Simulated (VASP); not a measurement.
Computed with PBE GGA, VASP's PBE PAW potentials (set 64) (plane waves; VASP).

Input for VASP

KPOINTS:
```
Automatic mesh
0
G
  6 6 6
0 0 0
```

POSCAR:
```
GaAs
2.8449210
  0.0000000000   0.9999999069   0.9999999069
  0.9999999069   0.0000000000   0.9999999069
  0.9999999069   0.9999999069   0.0000000000
Ga As
1 1
Cart
  0.0000000000   0.0000000000   0.0000000000
  0.4999999535   0.4999999535   0.4999999535
```

### INCAR
```
ALGO  =  Normal
EDIFF  =  1E-6
ENCUT  =  520
GGA  =  PE
ISMEAR  =  0
LASPH  =  T
LCHARG  =  F
LMAXMIX  =  4
LREAL  =  F
LWAVE  =  T
NELM  =  100
PREC  =  Accurate
SIGMA  =  0.05
SYSTEM  =  GaAs
```

POTCAR, in this order: Ga_d As (PBE.64 set). Program: vasp_std.

Problem. What will the output report for the number of irreducible k-points (NKPTS), largest plane-wave count, number of space-group operations, FFT grid (NGX, NGY, NGZ)?

Solution. 
```
Quantity                                       Value
--------------------------------------  ------------
number of irreducible k-points (NKPTS)            16
largest plane-wave count                        1258
number of space-group operations                  24
FFT grid (NGX, NGY, NGZ)                30 × 30 × 30
```

The compound is GaAs in the zinc blende structure. The cell is held fixed and is somewhat smaller than at PBE equilibrium: the run leaves a pressure of 2.0 GPa.
